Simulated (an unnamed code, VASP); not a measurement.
## HfS2 (2H HfS2 monolayer) in two plane-wave programs

Wanted: the spread between two codes on one cell, functional and k mesh. Of the first pair: The structure shown is the start of the unnamed-code relaxation below; VASP solves that cell, so the two are compared at the walk's first step.

Program: the unnamed code. Level of theory: plane waves, with VASP 6.6.1 beside it; PBE. Results are calculated unless marked as measured.

### 1. The structure

The cell holds 3 atoms: 1 Hf and 2 S. Cell: a = 3.544 Å, b = 3.544 Å, c = 16.630 Å, α = 90.0°, β = 90.0°, γ = 120.0°. As first built, before any earlier steps moved the atoms or strained the cell (in the runner's words): own sheet built from covalent radii; start for a relaxation. Vacuum lies along c.

### 2. The unnamed code: relaxation, PBE

The unnamed code runs on its PAW soft_1 files.

The two programs are compared at the cell with which this relaxation starts, whose forces are those of its first step.

Contents of input.yaml:

```yaml
crystal:
  lattice:
    - [3.5443129358, 0.0, 0.0]
    - [-1.7721564679, 3.0694650413, 0.0]
    - [0.0, 0.0, 16.63]
  atoms:
    - { symbol: Hf, position: [0.0, 0.0, 0.5] }
    - { symbol: S, position: [0.3333333333, 0.6666666667, 0.5942779527] }
    - { symbol: S, position: [0.3333333333, 0.6666666667, 0.4057220473] }
kpoints:
  mp_grid: { grid: [8, 8, 1] }
scf:
  occupations: { method: fermi_dirac, width: 0.05 }
  max_iter: 100
  lower_state_search: "off"
hamiltonian:
  xc: pbe
  pseudopotentials: { kind: paw, paw: { folder: soft_1 } }
relax:
  adjacent_minimum: "off"
  f_tol: 0.01
  max_steps: 60
  cell: { fix: [c, alpha, beta] }
```

Command:

```console
> dft run input.yaml --threads 4 --pin off --max-ram 10240MiB --backend cpu --events-out ev --progress --plain --runs-dir out
```

Numbers of over 12 decimals in the logs are rounded to 6 here.

Output:

```text
Engine: dft, x86_64-unknown-linux-gnu
Pseudopotentials: kind: paw
Pseudopotential: Hf, paw, valence charge 26, recommended cutoff 420 eV (normal), soft_1/Hf.paw
Pseudopotential: S, paw, valence charge 6, recommended cutoff 420 eV (normal), soft_1/S.paw
Functional definition: PBE
  parameter kappa = 0.804
  parameter beta = 0.066725
  exchange = pbe_x(kappa = kappa, mu = beta*pi^2/3)
  correlation = pbe_c(beta = beta)
Crystal: 3 atoms, lattice volume = 180.920 Å³
Basis set: ecut = 420 eV, 3493 PW (Γ), exchange–correlation on 48×48×240 points (8 copies of the dense FFT grid, shifted against one another)
Bands: 23, of which v1, the nominal top of the filled ones, is band 19 counted from 1 (18 counted from 0)
Symmetry: 12 space group operations
Space group: P-6m2 (ITA 187), of the structure as read, at distance tolerance 5.7e-5 Å
k-points: 10 of 64 (time reversal used)
Non-local potential: Hf, projectors of the file, l = 0: 3, l = 1: 2, l = 2: 2, l = 3: 3
Non-local potential: S, projectors of the file, l = 0: 2, l = 1: 2, l = 2: 1
PAW form: soft (Blöchl's): semilocal exchange-correlation on the pseudo side does not see the compensation charge
PAW one-centre angular grid: Hf, 590 points (default); XC on 64 Gauss nodes
PAW one-centre angular grid: S, 110 points (default); XC on 64 Gauss nodes
Initial density: superposition of atomic densities (neutral atoms: chi_scale 0, normalization atom)
Initial wavefunctions: pseudopotential atomic-orbital guess
Functional: x = pbe(κ = 0.804, μ = 0.219515), c = pbe(β = 0.066725)
SCF iter   1: F=—  HF=-17531.359909 eV  |F-HF|=—  |Δ(HF+E_count)|=         —  Δρ=3.32e-2  dr2=3.57e0  ethr=3.10e-3  ⟨swp⟩=9.4  Hψ=1340  notcnv=0
preconditioner: auto → Resta (q_TF=auto, 2.103 Å⁻¹)  ε∞=2.7  [insulator: Δε(μ)=2.032 eV  Ē_g=11.485 eV  σ=0.050 eV  W_gap=1.00  n_scr=28 (ndim 8)  ℏωp=15.1 eV  f_vac=0.610  D(μ)=0.00/eV (n_scr^D=0)  ε∞_Penn≈2.7  vacuum switching on, ρ_ref=9.6e-3 e/Å³]
SCF iter   2: F=—  HF=-17530.484080 eV  |F-HF|=—  |Δ(HF+E_count)|=   8.76e-1  Δρ=1.37e-2  dr2=4.51e-1  ethr=3.10e-3  ⟨swp⟩=4.1  Hψ=615  notcnv=0
SCF iter   3: F=—  HF=-17530.409108 eV  |F-HF|=—  |Δ(HF+E_count)|=   7.50e-2  Δρ=7.18e-3  dr2=9.20e-2  ethr=1.19e-3  ⟨swp⟩=2.8  Hψ=420  notcnv=0
SCF iter   4: F=—  HF=-17530.400478 eV  |F-HF|=—  |Δ(HF+E_count)|=   8.63e-3  Δρ=2.72e-3  dr2=9.40e-3  ethr=2.42e-4  ⟨swp⟩=3.0  Hψ=451  notcnv=0
SCF iter   5: F=—  HF=-17530.401145 eV  |F-HF|=—  |Δ(HF+E_count)|=   6.67e-4  Δρ=4.95e-4  dr2=4.15e-4  ethr=2.47e-5  ⟨swp⟩=2.0  Hψ=377  notcnv=0
SCF iter   6: F=—  HF=-17530.401025 eV  |F-HF|=—  |Δ(HF+E_count)|=   1.20e-4  Δρ=2.01e-4  dr2=5.84e-5  ethr=1.09e-6  ⟨swp⟩=3.0  Hψ=444  notcnv=0
SCF iter   7: F=—  HF=-17530.401039 eV  |F-HF|=—  |Δ(HF+E_count)|=   1.38e-5  Δρ=5.17e-5  dr2=4.00e-6  ethr=1.54e-7  ⟨swp⟩=2.0  Hψ=420  notcnv=0
SCF iter   8: F=—  HF=-17530.401040 eV  |F-HF|=—  |Δ(HF+E_count)|=   9.77e-7  Δρ=1.23e-5  dr2=3.84e-7  ethr=1.05e-8  ⟨swp⟩=2.0  Hψ=380  notcnv=0
SCF iter   9: F=-17530.401040 eV  HF=-17530.401040 eV  |F-HF|=8.46e-9  |Δ(HF+E_count)|=   1.51e-7  Δρ=3.44e-6  dr2=1.64e-8  ethr=2.63e-10  ⟨swp⟩=6.1  Hψ=1093  notcnv=0
SCF 1 converged in 9 iterations: F = -17530.401040 eV  dr2 = 1.64e-8
  greatest PAW one-centre occupation: 0.999 electrons in one spin orbital (limit 2), on the Hf atom at site 0 (counted from 0), in its partial waves of l = 0
relax step   1: F+E_penalty+E_count = -17530.40103967 eV  Δ(F+E_penalty+E_count) = +0.000e0 eV  max|allowed force component| = 1.372e-2 eV/Å  Δτ_max = 0.0000 Å  P = -0.042 GPa  Ω = 180.920 Å³  fix = [c, alpha, beta]  reactions: c -0.039 GPa  (9 SCF iters, dr2 threshold 1.00e-7 eV, accepted)
[...]
relax step   2: F+E_penalty+E_count = -17530.40106425 eV  Δ(F+E_penalty+E_count) = -2.458e-5 eV  max|allowed force component| = 1.566e-2 eV/Å  Δτ_max = 0.0015 Å  P = +0.025 GPa  Ω = 180.742 Å³  energy of the carried Pulay correction = +1.225e-5 eV  fix = [c, alpha, beta]  reactions: c +0.043 GPa  (5 SCF iters, dr2 threshold 1.18e-8 eV, accepted)
[...]
relax step   3: F+E_penalty+E_count = -17530.40107921 eV  Δ(F+E_penalty+E_count) = -1.497e-5 eV  max|allowed force component| = 4.382e-3 eV/Å  Δτ_max = 0.0014 Å  P = +0.003 GPa  Ω = 180.691 Å³  energy of the carried Pulay correction = +1.575e-5 eV  fix = [c, alpha, beta]  reactions: c -0.013 GPa  (5 SCF iters, dr2 threshold 1.53e-8 eV, accepted)
[...]
relax step   4: F+E_penalty+E_count = -17530.40106643 eV  Δ(F+E_penalty+E_count) = +1.278e-5 eV  max|allowed force component| = 4.359e-3 eV/Å  Δτ_max = 0.0000 Å  P = +0.003 GPa  Ω = 180.691 Å³  fix = [c, alpha, beta]  reactions: c -0.012 GPa  stress off target by 1.11e-2 GPa on what of the cell is left free  SCF on the basis re-selected at this cell (its energy is not comparable with the rows above)  (6 SCF iters)
basis re-selected at this cell: Δ(F+E_penalty+E_count) = +1.278e-5 eV, ΔP = +0.000 GPa vs the last step (what re-selecting the basis moved, of the pressure what is left beyond the Pulay correction that the steps carried, after the strain that the cell walked since its last selection, with what the two solves' SCF thresholds leave and, on support functions, any second-order correction that the steps lacked; it is no m [...]
SCF converged after 6 iterations
Free energy (F): -17530.401066 eV
Harris-Foulkes:  -17530.401066 eV  (|F-HF|=1.82e-11)
Internal energy: -17530.401061 eV  (E = F + TS)
E sigma→0 (E₀):  -17530.401064 eV
Entropy (-TS):   -0.000006 eV (-0.002 meV/atom)
Fermi energy:    -0.808634 eV
--- Per-component energies (eV) ---
  E_band       = -585.770521
  E_kinetic    = 616.127693
  E_local      = -28335.558277  (includes V_loc(G=0)·N_el)
  E_nonlocal   = 129.340226
  E_hartree    = 13750.557424
  E_xc         = -443.499134
  E_vxc        = -419.032473  (∫ρ·V_xc dr)
  E_paw        = -8914.216672  (= ΣΔE_a)
  E_vpaw       = -77.762929  (= ΣTr[D̂ρ^β])
  E_aug_tail   = 0.000078  (compensation charges beyond the density's cutoff)
  E_ewald      = 5666.847601
  E_smearing   = -0.000006  (= −TS)
  E_closure    = -0.000000  (closes the sum)
  Σ components = -17530.401066   (vs F -17530.401066, Δ=0.00e0)
--- Forces (eV/Å), atoms counted from 1 ---
  atom   1  Hf    -0.00000000    -0.00000000     0.00000000
  atom   2  S      0.00000000    -0.00000000    -0.00435902
  atom   3  S     -0.00000000    -0.00000000     0.00435902
  max |Σ_I F_I| component: 2.96e-16 eV/Å
--- Stress (GPa, compression-positive) ---
        0.011071       0.000000       0.000000
        0.000000       0.011071       0.000000
        0.000000       0.000000      -0.012093
  P = ⅓ Tr σ = 0.0033 GPa (0.033 kbar)
--- Relaxed structure (3 steps of the walk, 3 accepted, 1 SCFs on fresh bases) ---
  F+E_penalty+E_count = -17530.40106643 eV   max|allowed force component| = 4.359e-3 eV/Å   (the final SCF, on the basis selected at the relaxed cell)
  cell:  # Å, volume = 180.6912 Å³
    - [3.542070, 0.0, 0.0]
    - [-1.771035, 3.067522, 0.0]
    - [0.0, 0.0, 16.63]
  atoms:
    - { symbol: Hf, position: [0.0, -2.8783559898885975e-17, 0.5] }
    - { symbol: S, position: [0.333333, 0.666667, 0.594274] }
    - { symbol: S, position: [0.333333, 0.666667, 0.405726] }
```

The job ended after 3 s (4 threads of Intel Xeon Platinum 8375C at 2.90GHz (Ice Lake), shared host; peak memory 0.51 GiB).

### 3. VASP: single point, PBE, start cell, pair 1

The same cell, functional, mesh and smearing now go to VASP, with its own data sets.

Lines of VASP's logs that name or quote its potential files are left out.

Contents of INCAR:

```
SYSTEM = HfS2
PREC = Accurate
ENCUT = 400
EDIFF = 1E-06
NELM = 120
ISMEAR = -1
SIGMA = 0.05
LREAL = .FALSE.
ALGO = Normal
GGA = PE
NBANDS = 17
LASPH = .TRUE.
LORBIT = 11
LWAVE = .FALSE.
LCHARG = .FALSE.
ISIF = 2
GGA_COMPAT = .FALSE.
EFERMI = MIDGAP
```

Contents of POSCAR:

```
HfS2
1.0
    3.5443130000      0.0000000000      0.0000000000
   -1.7721560000      3.0694650000      0.0000000000
    0.0000000000      0.0000000000     16.6300000000
Hf S
1 2
Direct
    0.0000000000      0.0000000000      0.5000000000
    0.3333332393      0.6666666667      0.5942779314
    0.3333332393      0.6666666667      0.4057220686
```

Contents of KPOINTS:

```
Automatic mesh
0
Gamma
8 8 1
0 0 0
```

Potentials, in the order of the species: Hf_pv and S (PBE family, release 64).

Command:

```console
> mpirun -np 1 vasp_std
```

Output:

```text
[banner, memory and clock lines left out]
running    1 mpi-ranks, on    1 nodes
 distrk:  each k-point on    1 cores,    1 groups
 distr:  one band on    1 cores,    1 groups

 POSCAR found type information on POSCAR HfS
 POSCAR found :  2 types and       3 ions
 LDA part: xc-table for (Slater+PW92), standard interpolation
 POSCAR, INCAR and KPOINTS ok, starting setup
 FFT: planning ... GRIDC
 FFT: planning ... GRID_SOFT
 FFT: planning ... GRID
 WAVECAR not read
 entering main loop
       N       E                     dE             d eps       ncg     rms          rms(c)
DAV:   1     0.896935849645E+02    0.89694E+02   -0.91748E+03   420   0.826E+02
DAV:   2    -0.148811487592E+02   -0.10457E+03   -0.10330E+03   439   0.177E+02
DAV:   3    -0.240321806889E+02   -0.91510E+01   -0.91154E+01   466   0.507E+01
DAV:   4    -0.241911160807E+02   -0.15894E+00   -0.15869E+00   502   0.772E+00
DAV:   5    -0.241955586813E+02   -0.44426E-02   -0.44396E-02   463   0.123E+00    0.450E+01
DAV:   6    -0.223565641250E+02    0.18390E+01   -0.57973E+00   394   0.111E+01    0.350E+01
DAV:   7    -0.223657261632E+02   -0.91620E-02   -0.19730E+00   427   0.819E+00    0.906E+00
DAV:   8    -0.222749364087E+02    0.90790E-01   -0.34901E-01   375   0.355E+00    0.215E+00
DAV:   9    -0.222716136894E+02    0.33227E-02   -0.50674E-02   432   0.122E+00    0.415E-01
DAV:  10    -0.222716257391E+02   -0.12050E-04   -0.34778E-03   468   0.345E-01    0.212E-01
DAV:  11    -0.222715477248E+02    0.78014E-04   -0.19106E-04   471   0.840E-02    0.229E-01
DAV:  12    -0.222715104831E+02    0.37242E-04   -0.16382E-04   412   0.663E-02    0.370E-02
DAV:  13    -0.222715423923E+02   -0.31909E-04   -0.71844E-05   410   0.370E-02    0.249E-02
DAV:  14    -0.222715765298E+02   -0.34138E-04   -0.20625E-05   398   0.178E-02    0.290E-02
DAV:  15    -0.222716176345E+02   -0.41105E-04   -0.56381E-06   436   0.885E-03    0.135E-02
DAV:  16    -0.222716447920E+02   -0.27158E-04   -0.26193E-06   395   0.514E-03    0.894E-03
DAV:  17    -0.222716943151E+02   -0.49523E-04   -0.17446E-06   363   0.482E-03    0.470E-03
DAV:  18    -0.222717075725E+02   -0.13257E-04   -0.42696E-07   338   0.251E-03    0.462E-03
DAV:  19    -0.222717172893E+02   -0.97168E-05   -0.57082E-07   332   0.222E-03    0.100E-03
DAV:  20    -0.222717181153E+02   -0.82600E-06   -0.41084E-08   296   0.764E-04
   1 F= -.22271718E+02 E0= -.22271715E+02  d E =-.538888E-05
```

[end of part 1 of 2]

[Lines on the potential files, build, host, timing and source positions are cut from VASP's logs without a mark.]

[Logs are printed without paths, hosts, clocks, repeated set-up lines and the standing remarks that a program may print on its own settings, such as how far it seeks lower states.]

[Hosts, paths, dates, database ids (printed as entryN), source tags and the programs' standing remarks are cut or masked in the printed files.]

[VASP runs that did not converge can be left out without a line of their own.]
